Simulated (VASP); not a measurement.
# HF in VASP: a series of runs

The runs below take HF through single point, molecular dynamics, with PBE+D3(BJ).

Everything below comes from runs of VASP 6.6.1. Logs are shortened: lines on timing, memory, paths and dates and some standing lists are left out, and cuts for length are marked.

## Step 1: The cell of the first run

The cell holds a disordered packing, 16 atoms: a = 6.256 Å, b = 6.256 Å, c = 6.256 Å, α = 90.00°, β = 90.00°, γ = 90.00°.

## Step 2: Single point, PBE+D3(BJ)

Input file INCAR:

```
SYSTEM = HF
PREC = Accurate
ENCUT = 520
EDIFF = 1E-7
ISMEAR = -1
SIGMA = 0.02
LREAL = Auto
LASPH = .TRUE.
NELM = 100
ALGO = Normal
ISIF = 2
LWAVE = .FALSE.
LCHARG = .TRUE.
GGA = PE
IVDW = 12
LELF = .TRUE.
LVHAR = .TRUE.
NBANDS = 46
```

Input file KPOINTS:

```
regular mesh
0
G
  1 1 1
  0 0 0
```

Input file POSCAR:

```
HF
1.0
    6.2556220000      0.0000000000      0.0000000000
    0.0000000000      6.2556220000      0.0000000000
    0.0000000000      0.0000000000      6.2556220000
F H
8 8
Direct
    0.4957940234      0.5949688137      0.2844481332
   -0.1432631319      0.3063164622      0.0988390923
    0.4439206845     -0.0196303421      0.2586793128
    0.1966870760      0.4275034521      0.4550147052
    0.1441423411      0.1571226650      0.7229656779
    0.5475234917      0.7160758754      0.7649279320
    0.4524250346      0.2442123261      0.9536221978
    0.9003261386      0.8390372692      0.6124410970
    0.4966092900      0.7554164878      0.2722031478
   -0.2287062741      0.3718095499      0.1984295087
    0.4355761905      0.0691378092      0.1213948029
    0.3314298722      0.4855472405      0.4071857283
    0.1771366620      0.2638906251      0.6120894133
    0.6896996014      0.7737360090      0.7208236048
    0.3294316696      0.2191628586      0.8743814764
    0.9669062485      0.9662828093      0.6753125429
```

Potentials or basis: VASP PAW PBE potentials, release 64 (F, H).

The run is started by

```console
> cat potpaw_PBE.64/F/POTCAR potpaw_PBE.64/H/POTCAR > POTCAR
> mpirun -np 1 vasp_gam > vasp.out
```

OUTCAR:

```text
SYSTEM = HF
   PREC = Accurate
   ENCUT = 520
   EDIFF = 1E-7
   ISMEAR = -1
   LREAL = Auto
   LASPH = .TRUE.
   NELM = 100
   ISIF = 2
   GGA = PE
   IVDW = 12
 IVDW          = 12

 ion  position               nearest neighbor table
   1  0.496  0.595  0.284-   9 1.01
   2  0.857  0.306  0.099-  10 0.92
   3  0.444  0.980  0.259-  11 1.02
   4  0.197  0.428  0.455-  12 0.97
   5  0.144  0.157  0.723-  13 0.98
   6  0.548  0.716  0.765-  14 1.00
[... 8 lines left out ...]
  15  0.329  0.219  0.874-   7 0.93
  16  0.967  0.966  0.675-   8 0.98

  LATTYP: Found a simple cubic cell.
 ALAT       =     6.2556220000

  Lattice vectors:

 A1 = (   6.2556220000,   0.0000000000,   0.0000000000)
 A2 = (   0.0000000000,   6.2556220000,   0.0000000000)
 A3 = (   0.0000000000,   0.0000000000,   6.2556220000)

Analysis of symmetry for initial positions (statically):
=====================================================================
 Subroutine PRICEL returns:
 Original cell was already a primitive cell.

 Routine SETGRP: Setting up the symmetry group for a
 simple cubic supercell.

 Subroutine GETGRP returns: Found  1 space group operations
 (whereof  1 operations were pure point group operations)
 out of a pool of 48 trial point group operations.

The static configuration has the point symmetry C_1 .

Analysis of symmetry for dynamics (positions and initial velocities):
=====================================================================
 Subroutine PRICEL returns:
 Original cell was already a primitive cell.

 Routine SETGRP: Setting up the symmetry group for a
 simple cubic supercell.

 Subroutine GETGRP returns: Found  1 space group operations
 (whereof  1 operations were pure point group operations)
 out of a pool of 48 trial point group operations.

The dynamic configuration has the point symmetry C_1 .

 Subroutine INISYM returns: Found  1 space group operations
 (whereof  1 operations are pure point group operations),
 and found     1 'primitive' translations

----------------------------------------------------------------------------------------

                                     Primitive cell

  volume of cell :     244.8000

  direct lattice vectors                    reciprocal lattice vectors
     6.255622000  0.000000000  0.000000000     0.159856206  0.000000000  0.000000000
     0.000000000  6.255622000  0.000000000     0.000000000  0.159856206  0.000000000
     0.000000000  0.000000000  6.255622000     0.000000000  0.000000000  0.159856206

  length of vectors
     6.255622000  6.255622000  6.255622000     0.159856206  0.159856206  0.159856206

  position of ions in fractional coordinates (direct lattice)
     0.495794023  0.594968814  0.284448133
     0.856736868  0.306316462  0.098839092
     0.443920685  0.980369658  0.258679313
     0.196687076  0.427503452  0.455014705
     0.144142341  0.157122665  0.722965678
     0.547523492  0.716075875  0.764927932
[... 8 lines left out ...]
     0.329431670  0.219162859  0.874381476
     0.966906249  0.966282809  0.675312543

  ion indices of the primitive-cell ions
   primitive index   ion index
                 1           1
                 2           2
                 3           3
                 4           4
                 5           5
                 6           6
[... 8 lines left out ...]
                15          15
                16          16

----------------------------------------------------------------------------------------

 KPOINTS: regular mesh

Automatic generation of k-mesh.
 Grid dimensions read from file:
 generate k-points for:    1    1    1

 Generating k-lattice:

  Cartesian coordinates                     Fractional coordinates (reciprocal lattice)
     0.159856206  0.000000000  0.000000000     1.000000000  0.000000000  0.000000000
     0.000000000  0.159856206  0.000000000     0.000000000  1.000000000  0.000000000
     0.000000000  0.000000000  0.159856206     0.000000000  0.000000000  1.000000000

  Length of vectors
     0.159856206  0.159856206  0.159856206

  Shift w.r.t. Gamma in fractional coordinates (k-lattice)
     0.000000000  0.000000000  0.000000000

 Subroutine IBZKPT returns following result:
 ===========================================

 Found      1 irreducible k-points:

 Following reciprocal coordinates:
            Coordinates               Weight
  0.000000  0.000000  0.000000      1.000000
   k-points           NKPTS =      1   k-points in BZ     NKDIM =      1   number of bands    NBANDS=     46
   number of dos      NEDOS =    301   number of ions     NIONS =     16
   total plane-waves  NPLWV = 110592
   dimension x,y,z NGX =    48 NGY =   48 NGZ =   48
   dimension x,y,z NGXF=    96 NGYF=   96 NGZF=   96
   ions per type =               8   8
   NGX,Y,Z   is equivalent  to a cutoff of  12.76, 12.76, 12.76 a.u.
   NGXF,Y,Z  is equivalent  to a cutoff of  25.51, 25.51, 25.51 a.u.
 SYSTEM =  HF
   PREC   = accura    normal or accurate (medium, high low for compatibility)
   ISTART =      0    job   : 0-new  1-cont  2-samecut
   ICHARG =      2    charge: 1-file 2-atom 10-const
   ISPIN  =      1    spin polarized calculation?
   LNONCOLLINEAR =      F non collinear calculations
   LSORBIT =      F    spin-orbit coupling
   LASPH  =      T    aspherical Exc in radial PAW
   ENCUT  =  520.0 eV  38.22 Ry    6.18 a.u.  11.63 11.63 11.63*2*pi/ulx,y,z
   NELM   =    100;   NELMIN=  2; NELMDL= -5     # of ELM steps
   EDIFF  = 0.1E-06   stopping-criterion for ELM
   LREAL  =      T    real-space projection
   EDIFFG = 0.1E-05   stopping-criterion for IOM
   NSW    =      0    number of steps for IOM
   IBRION =     -1    ionic relax: 0-MD 1-quasi-New 2-CG
   NFREE  =      0    steps in history (QN), initial steepest desc. (CG)
   ISIF   =      2    stress and relaxation
   ISYM   =      2    0-nonsym 1-usesym 2-fastsym
   POTIM  = 0.5000    time-step for ionic-motion
   TEBEG  =    0.0;   TEEND  =   0.0 temperature during run
   PSTRESS=    0.0 pullay stress
   NELECT =      64.0000    total number of electrons
   NUPDOWN=      -1.0000    fix difference up-down
   EMIN   =  10.00;   EMAX   =-10.00  energy-range for DOS
   EFERMI =   0.00;   METHOD = LEGACY
   ISMEAR =    -1;   SIGMA  =   0.02  broadening in eV -4-tet -1-fermi 0-gaus
   EFERMI_NEDOS =   21; number of points for ismear=-14 and -15
   IALGO  =     38    algorithm
   IMIX   =      4    mixing-type and parameters
     AMIX     =   0.40;   BMIX     =  1.00
     AMIX_MAG =   1.60;   BMIX_MAG =  1.00
  volume/ion in A,a.u.               =      15.30       103.25
  Fermi-wavevector in a.u.,A,eV,Ry     =   1.046801  1.978168 14.909173  1.095793
  Thomas-Fermi vector in A             =   2.181655
   LORBIT       =      0    0 simple, 1 ext, 2 COOP (PROOUT), +10 PAW based schemes
   GGA     = PE    functional components
   LHFCALC =     F    Hartree Fock is set to
   AEXX    =    0.0000 exact exchange contribution
   IVDW    =    12    specifies the selected vdW correction
   LEPSILON=     F    determine dielectric tensor
   LRPA    =     F    only Hartree local field effects (RPA)
 non-spin polarized calculation
  energy-cutoff  :      520.00
  volume of cell :      244.80
 maximum number of plane-waves:      3310
 NGX is ok and might be reduce to    48
   NGX = 23   NGY = 23   NGZ = 23

 number of electron      63.9999999 magnetization

 Free energy of the ion-electron system (eV)
  ---------------------------------------------------
  ext. energy  EPLUGINS =         0.00000000
  ---------------------------------------------------
  free energy    TOTEN  =       -65.58953377 eV

  energy without entropy =      -65.58953377  energy(sigma->0) =      -65.58953377

 E-fermi :  -5.5119     XC(G=0):  -5.9027

 val. band max:       -6.0370894783   @ k =   0.0000   0.0000   0.0000
 cond. band min:       0.2318754217   @ k =   0.0000   0.0000   0.0000
 fundamental gap:      6.2689649000
 Fermi energy:        -5.5118977459

 k-point     1 :       0.0000    0.0000    0.0000
  band No.  band energies     occupation
      1     -29.1025      2.00000
      2     -28.5367      2.00000
      3     -28.3154      2.00000
      4     -27.9638      2.00000
      5     -27.8164      2.00000
      6     -27.3961      2.00000
[... 36 lines left out ...]
     43       7.0274      0.00000
     44       7.2764      0.00000
 [bands above 44 left out]

------------------------ aborting loop because EDIFF is reached ----------------------------------------

 Edisp (eV)   -0.32287

 E8    (eV) :    -0.0638

  FORCE on cell =-STRESS in cart. coord.  units (eV):
  Direction    XX          YY          ZZ          XY          YZ          ZX
  --------------------------------------------------------------------------------------
  -------------------------------------------------------------------------------------
  Total       1.45215    -2.09682     0.26988    -0.19322     0.78613     0.72539
  in kB       9.50408   -13.72335     1.76630    -1.26460     5.14507     4.74756
  external pressure =       -0.82 kB  Pullay stress =        0.00 kB

 VOLUME and BASIS-vectors are now :
 -----------------------------------------------------------------------------
  energy-cutoff  :      520.00
  volume of cell :      244.80
      direct lattice vectors                 reciprocal lattice vectors
     6.255622000  0.000000000  0.000000000     0.159856206  0.000000000  0.000000000
     0.000000000  6.255622000  0.000000000     0.000000000  0.159856206  0.000000000
     0.000000000  0.000000000  6.255622000     0.000000000  0.000000000  0.159856206

 POSITION                                       TOTAL-FORCE (eV/Angst)
 -----------------------------------------------------------------------------------
      3.10150      3.72190      1.77940         0.519366      0.409024     -0.019386
      5.35942      1.91620      0.61830         0.972915     -0.705656     -0.829890
      2.77700      6.13282      1.61820        -0.115122      0.739257     -1.077560
      1.23040      2.67430      2.84640        -0.842606     -0.650226      0.550116
      0.90170      0.98290      4.52260        -0.128093     -0.374147      0.422663
      3.42510      4.47950      4.78510         1.153614      0.620253     -0.252835
[... 8 lines left out ...]
      2.06080      1.37100      5.46980        -1.668510     -0.332842     -1.107943
      6.04860      6.04470      4.22450        -0.103204     -0.689194     -0.494652
 -----------------------------------------------------------------------------------
    total drift:                               -0.005898      0.003861      0.004706

  FREE ENERGIE OF THE ION-ELECTRON SYSTEM (eV)
  ---------------------------------------------------
  free  energy   TOTEN  =       -65.9124033936 eV

  energy  without entropy=      -65.9124033936  energy(sigma->0) =      -65.91240339
```

Wall time 53 s (1 thread of Intel Xeon 8259CL, shared host); peak memory 0.3 GiB.

What came out:

| Item | Value |
| --- | --- |
| Free energy | -65.9124 eV |
| Pressure | -0.1 GPa |
| Largest force | 2.090 eV/Å |
| Dispersion energy per atom | -0.020 eV |

Forces on the atoms (eV/Å):
```
F    0.519  0.409 -0.019
F    0.973 -0.706 -0.830
F   -0.115  0.739 -1.078
F   -0.843 -0.650  0.550
F   -0.128 -0.374  0.423
F    1.154  0.620 -0.253
F    1.484 -0.153  1.464
F    0.306  0.834  0.451
H   -0.334 -0.544 -0.047
H   -0.880  0.808  0.844
H    0.431 -0.504  1.043
H    0.655  0.652 -0.452
H   -0.149  0.550 -0.760
H   -1.302 -0.660  0.266
H   -1.669 -0.333 -1.108
H   -0.103 -0.689 -0.495
```

Stress tensor (GPa, compression positive):
```
 0.95 -0.13  0.47
-0.13 -1.37  0.51
 0.47  0.51  0.18
```

Caveat: the k points lie up to 1.00 Å⁻¹ apart, too coarse for converged energies, forces and pressures; the atoms stand as in a frame of molecular dynamics.

## Step 3: Molecular dynamics, PBE+D3(BJ)

Input file INCAR:

```
ALGO = Normal
EDIFF = 1E-5
ENCUT = 520
GGA = PE
IBRION = 0
ISIF = 2
ISMEAR = -1
ISYM = 0
IVDW = 12
LANGEVIN_GAMMA = 20 20
LASPH = T
LCHARG = T
LREAL = Auto
LWAVE = F
MDALGO = 3
NBANDS = 46
NELM = 100
NELMIN = 4
NSW = 40
POTIM = 0.5
PREC = Accurate
RANDOM_SEED = 57846 0 0
SIGMA = 0.02
TEBEG = 300.0
TEEND = 300.0
```

Input file KPOINTS:

```
k-points
0
Gamma
  1 1 1
```

Input file POSCAR:

```
HF
1.0
    6.2556220000      0.0000000000      0.0000000000
    0.0000000000      6.2556220000      0.0000000000
    0.0000000000      0.0000000000      6.2556220000
F H
8 8
Direct
    0.6421587800      0.5380756400      0.2621771400
   -0.0480834200      0.2426061200      0.2014826900
    0.5582721600     -0.0868705300      0.2352614500
    0.2974894100      0.4625756900      0.4481154700
    0.1567769700      0.1944208300      0.6902000800
    0.4920522700      0.8171330600      0.7729706800
    0.4326468400      0.2036406500      0.9991081900
    0.8571556200      0.9218713200      0.6140391800
    0.6172924800      0.6926334800      0.2288076200
   -0.1421851100      0.3599672000      0.2129049700
    0.5105701200      0.0028255600      0.1172512500
    0.4355758400      0.4698493800      0.3770117000
    0.2197538700      0.2900415100      0.5792703600
    0.6239317100      0.8643268100      0.7136960200
    0.3309506100      0.1770941100      0.8874671500
    0.9610353400      1.0315591700      0.6366460300
```

Potentials or basis: VASP PAW PBE potentials, release 64 (F, H).

The run is started by

```console
> cat potpaw_PBE.64/F/POTCAR potpaw_PBE.64/H/POTCAR > POTCAR
> mpirun -np 1 vasp_gam > vasp.out
```

Run time: 10 min. Hardware: 1 thread of Intel Xeon 8259CL, shared host; peak memory 0.34 GiB.

It converged, with:

```yaml
Dispersion_energy_per_atom: -0.021 eV
```

Step by step:
| step | potential energy change (eV) | largest force (eV/Å) | pressure (GPa) | volume (Å³) | temperature (K) |
| --- | --- | --- | --- | --- | --- |
| 1 | 0.0000 | 0.3663 | -0.12 | 244.80 | 294 |
| 2 | 0.0019 | 0.4759 | -0.25 | 244.80 | 287 |
| 3 | 0.0130 | 0.6430 | -0.41 | 244.80 | 291 |
| 4 | 0.0299 | 0.9108 | -0.60 | 244.80 | 284 |
| 5 | 0.0476 | 1.0760 | -0.81 | 244.80 | 261 |
| 6 | 0.0672 | 1.2025 | -1.03 | 244.80 | 244 |
| 7 | 0.0822 | 1.2432 | -1.24 | 244.80 | 236 |
| 8 | 0.0986 | 1.2336 | -1.43 | 244.80 | 227 |
| 9 | 0.1147 | 1.2085 | -1.57 | 244.80 | 211 |
| 10 | 0.1251 | 1.0844 | -1.59 | 244.80 | 200 |
| 11 | 0.1317 | 0.9780 | -1.55 | 244.80 | 195 |
| 12 | 0.1388 | 0.9144 | -1.43 | 244.80 | 184 |
| 13 | 0.1503 | 0.8439 | -1.24 | 244.80 | 168 |
| 14 | 0.1669 | 1.1167 | -1.04 | 244.80 | 159 |
| 15 | 0.1858 | 1.3381 | -0.82 | 244.80 | 152 |
| 16 | 0.2044 | 1.4956 | -0.57 | 244.80 | 144 |
| 17 | 0.2152 | 1.4634 | -0.34 | 244.80 | 142 |
| 18 | 0.2192 | 1.2701 | -0.11 | 244.80 | 141 |
| 19 | 0.2244 | 1.4297 | 0.13 | 244.80 | 142 |
| 20 | 0.2324 | 1.8607 | 0.36 | 244.80 | 150 |
| 21 | 0.2437 | 2.2250 | 0.56 | 244.80 | 153 |
| 22 | 0.2560 | 2.4303 | 0.73 | 244.80 | 153 |
| 23 | 0.2674 | 2.3441 | 0.80 | 244.80 | 155 |
| 24 | 0.2762 | 2.1079 | 0.78 | 244.80 | 148 |
| 25 | 0.2764 | 1.7580 | 0.65 | 244.80 | 143 |
| 26 | 0.2677 | 1.4004 | 0.42 | 244.80 | 150 |
| 27 | 0.2575 | 1.3486 | 0.15 | 244.80 | 157 |
| 28 | 0.2526 | 1.2689 | -0.08 | 244.80 | 166 |
| 29 | 0.2533 | 1.1197 | -0.35 | 244.80 | 173 |
| 30 | 0.2609 | 1.2358 | -0.61 | 244.80 | 170 |
| 31 | 0.2786 | 1.3691 | -0.85 | 244.80 | 159 |
| 32 | 0.2975 | 1.4985 | -1.09 | 244.80 | 151 |
| 33 | 0.3143 | 1.5430 | -1.27 | 244.80 | 145 |
| 34 | 0.3292 | 1.5815 | -1.41 | 244.80 | 145 |
| 35 | 0.3343 | 1.5948 | -1.44 | 244.80 | 152 |
| 36 | 0.3216 | 1.5388 | -1.39 | 244.80 | 157 |
| 37 | 0.2988 | 1.4059 | -1.33 | 244.80 | 165 |
| 38 | 0.2723 | 1.2059 | -1.24 | 244.80 | 182 |
| 39 | 0.2411 | 0.9294 | -1.03 | 244.80 | 202 |
| 40 | 0.2174 | 0.8325 | -0.69 | 244.80 | 209 |

Caveat: the k points lie up to 1.00 Å⁻¹ apart, too coarse for converged energies, forces and pressures.

## Step 4: Molecular dynamics, PBE+D3(BJ)

Input file INCAR:

```
SYSTEM = HF
PREC = Accurate ; ENCUT = 520
EDIFF = 1E-5 ; ISMEAR = -1
SIGMA = 0.02 ; LREAL = Auto
LASPH = .True. ; NELM = 100
ALGO = Normal ; ISIF = 2
LWAVE = .False. ; LCHARG = .False.
GGA = PE ; IVDW = 12
IBRION = 0 ; NSW = 40
POTIM = 0.5 ; TEBEG = 300.0
TEEND = 300.0 ; ISYM = 0
NELMIN = 4 ; RANDOM_SEED = 540891 0 0
MDALGO = 3 ; LANGEVIN_GAMMA = 5 5
```

Input file KPOINTS:

```
Automatic mesh
0
Gamma
  1 1 1
  0 0 0
```

Input file POSCAR:

```
HF
1.0
    6.2556220000      0.0000000000      0.0000000000
    0.0000000000      6.2556220000      0.0000000000
    0.0000000000      0.0000000000      6.2556220000
F H
8 8
Direct
    0.6579309600      0.5710942500      0.2978506000
   -0.1265454800      0.2089358000      0.1882715800
    0.4370919800     -0.0998852200      0.2212746700
    0.3071423300      0.4462972100      0.3849247300
    0.1727507200      0.2038841900      0.6336979500
    0.5246038400      0.8080471800      0.8272423200
    0.4135570400      0.2173360600      0.9736008200
    0.8531995200      0.9513651800      0.6258224700
    0.6166901400      0.7211788800      0.2604313400
   -0.1560795300      0.3556678100      0.1838162300
    0.4204726100     -0.0010491500      0.1135338700
    0.4568391400      0.4732282900      0.3718516200
    0.2184143400      0.3222444700      0.5365244300
    0.6537703600      0.8623588200      0.7770359000
    0.3158840500      0.2009665300      0.8546750700
    0.9669085600      1.0526314500      0.6190998500
```

The run is started by

```console
> cat potpaw_PBE.64/F/POTCAR potpaw_PBE.64/H/POTCAR > POTCAR
> mpirun -np 1 vasp_gam > vasp.out
```

Wall time 9.6 min (1 thread of Intel Xeon 8259CL, shared host); peak memory 0.33 GiB.

It converged, with:

- Dispersion energy per atom: -0.021 eV

The path:
| step | potential energy change (eV) | largest force (eV/Å) | pressure (GPa) | volume (Å³) | temperature (K) |
| --- | --- | --- | --- | --- | --- |
| 1 | 0.0000 | 2.9118 | 0.98 | 244.80 | 290 |
| 2 | 0.0441 | 3.2291 | 1.48 | 244.80 | 274 |
| 3 | 0.0679 | 3.0851 | 1.78 | 244.80 | 266 |
| 4 | 0.0683 | 2.6188 | 1.82 | 244.80 | 272 |
| 5 | 0.0417 | 2.0300 | 1.61 | 244.80 | 291 |
| 6 | 0.0086 | 1.9680 | 1.22 | 244.80 | 304 |
| 7 | -0.0169 | 1.6200 | 0.70 | 244.80 | 310 |
| 8 | -0.0220 | 1.2571 | 0.13 | 244.80 | 311 |
| 9 | -0.0062 | 1.3149 | -0.44 | 244.80 | 304 |
| 10 | 0.0282 | 1.7254 | -0.95 | 244.80 | 286 |
| 11 | 0.0709 | 1.9624 | -1.36 | 244.80 | 268 |
| 12 | 0.1072 | 2.0549 | -1.66 | 244.80 | 253 |
| 13 | 0.1250 | 2.0082 | -1.84 | 244.80 | 243 |
| 14 | 0.1196 | 1.7839 | -1.87 | 244.80 | 243 |
| 15 | 0.0990 | 1.6702 | -1.77 | 244.80 | 249 |
| 16 | 0.0695 | 1.5679 | -1.54 | 244.80 | 260 |
| 17 | 0.0439 | 1.3342 | -1.20 | 244.80 | 270 |
| 18 | 0.0326 | 1.1354 | -0.77 | 244.80 | 273 |
| 19 | 0.0427 | 1.4905 | -0.30 | 244.80 | 264 |
| 20 | 0.0727 | 1.9814 | 0.20 | 244.80 | 246 |
| 21 | 0.1123 | 2.1332 | 0.61 | 244.80 | 221 |
| 22 | 0.1472 | 2.5624 | 0.89 | 244.80 | 195 |
| 23 | 0.1581 | 2.7772 | 1.00 | 244.80 | 185 |
| 24 | 0.1430 | 2.6154 | 0.90 | 244.80 | 193 |
| 25 | 0.1138 | 2.4718 | 0.68 | 244.80 | 210 |
| 26 | 0.0857 | 2.1034 | 0.38 | 244.80 | 221 |
| 27 | 0.0701 | 1.5667 | 0.04 | 244.80 | 229 |
| 28 | 0.0813 | 1.6919 | -0.30 | 244.80 | 220 |
| 29 | 0.1161 | 1.9684 | -0.55 | 244.80 | 198 |
| 30 | 0.1638 | 2.1248 | -0.73 | 244.80 | 173 |
| 31 | 0.2096 | 2.1195 | -0.79 | 244.80 | 150 |
| 32 | 0.2383 | 1.9761 | -0.77 | 244.80 | 134 |
| 33 | 0.2424 | 1.9131 | -0.69 | 244.80 | 133 |
| 34 | 0.2209 | 1.8517 | -0.56 | 244.80 | 144 |
| 35 | 0.1820 | 1.6688 | -0.36 | 244.80 | 160 |
| 36 | 0.1403 | 1.3618 | -0.10 | 244.80 | 181 |
| 37 | 0.1076 | 0.9469 | 0.19 | 244.80 | 199 |
| 38 | 0.0927 | 1.2595 | 0.50 | 244.80 | 203 |
| 39 | 0.0963 | 1.5437 | 0.74 | 244.80 | 201 |
| 40 | 0.1182 | 2.0424 | 0.94 | 244.80 | 193 |

Caveat: the k points lie up to 1.00 Å⁻¹ apart, too coarse for converged energies, forces and pressures.
